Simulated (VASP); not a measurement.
Set up this calculation in VASP 6.6.1, as the native input.

```yaml
Task: single point
Functional: r2SCAN
Dispersion: rVV10
Potentials_or_basis: VASP PAW PBE potentials, release 64 (S, Mo_sv, O, Zr_sv, C)
Cutoff: 520 eV
k_mesh: 12 × 12 × 1
Occupations: gaussian, width 0.04 eV
Spin: no spin polarisation
Dipole_correction: yes
Further_INCAR_settings: ALGO = Normal; EDIFF = 1e-06; NBANDS = 43
```

Zr2MoCS2O2 (an interface model):

```xyz
8
Lattice="3.2341 0.0000 0.0000 -1.6171 2.8008 0.0000 0.0000 0.0000 25.9200" Properties=species:S:1:pos:R:3 pbc="T T T"
S     1.6171    0.9336    7.7143
S     1.6171    0.9336   10.7875
Mo    0.0000    1.8672    9.2510
O     0.0000    1.8672   13.6608
O     0.0000    0.0000   18.3517
Zr    0.0000    0.0000   14.5983
Zr    0.0000    1.8672   17.4113
C     1.6171    0.9336   16.0050
```

The cell was built by a generator and needn't be a form met in nature.

One way to write it, as run:

POSCAR

```
Zr2MoCS2O2
1.0
    3.2341236235      0.0000000000      0.0000000000
   -1.6170618117      2.8008332169      0.0000000000
    0.0000000000      0.0000000000     25.9200000000
S Mo O Zr C
2 1 2 2 1
Direct
    0.6666666667      0.3333333333      0.2976205182
    0.6666666667      0.3333333333      0.4161832195
    0.3333333333      0.6666666667      0.3569057718
    0.3333333333      0.6666666667      0.5270372786
    0.0000000000      0.0000000000      0.7080127021
    0.0000000000      0.0000000000      0.5632072180
    0.3333333333      0.6666666667      0.6717338601
    0.6666666667      0.3333333333      0.6174784439
```

INCAR.step1

```
SYSTEM = Zr2MoCS2O2
PREC = Accurate
ENCUT = 520
ISMEAR = 0
SIGMA = 0.04
LREAL = .False.
LASPH = .True.
NELM = 100
LDIPOL = .True.
IDIPOL = 3
DIPOL = 0.5 0.5 0.520
NBANDS = 43
GGA = PE
ALGO = Normal
EDIFF = 1E-4
LWAVE = .True.
LCHARG = .False.
```

INCAR.step2

```
SYSTEM = Zr2MoCS2O2
PREC = Accurate
ENCUT = 520
EDIFF = 1E-6
ISMEAR = 0
SIGMA = 0.04
LREAL = .False.
LASPH = .True.
NELM = 100
ALGO = Normal
ISIF = 2
LWAVE = .False.
LCHARG = .False.
LDIPOL = .True.
IDIPOL = 3
DIPOL = 0.5 0.5 0.520
METAGGA = R2SCAN
LMIXTAU = .True.
LUSE_VDW = .True.
IVDW_NL = 2
BPARAM = 11.95
CPARAM = 0.0093
NBANDS = 43
ISTART = 1
```

KPOINTS

```
regular mesh
0
Gamma
  12 12 1
  0 0 0
```

Potentials or basis: VASP PAW PBE potentials, release 64 (S, Mo_sv, O, Zr_sv, C).

Command:

```sh
$ cat potpaw_PBE.64/S/POTCAR potpaw_PBE.64/Mo_sv/POTCAR potpaw_PBE.64/O/POTCAR potpaw_PBE.64/Zr_sv/POTCAR potpaw_PBE.64/C/POTCAR > POTCAR
$ cp INCAR.step1 INCAR
$ mpirun -np 1 vasp_std > vasp.out
$ cp INCAR.step2 INCAR
$ mpirun -np 1 vasp_std > vasp.out
```

It gave:

| Property | Result |
| --- | --- |
| Largest force | 0.047 eV/Å |
| Band gap on the k mesh | 1.00 eV, indirect (least direct gap 1.60 eV) |

Caveat: the PAW data sets were made with another functional, which shifts forces and pressure a little.

Run time: 18 min on 1 thread of Intel(R) Xeon(R) 6975P-C (Granite Rapids), with other jobs on the host, peak memory 0.91 GiB.
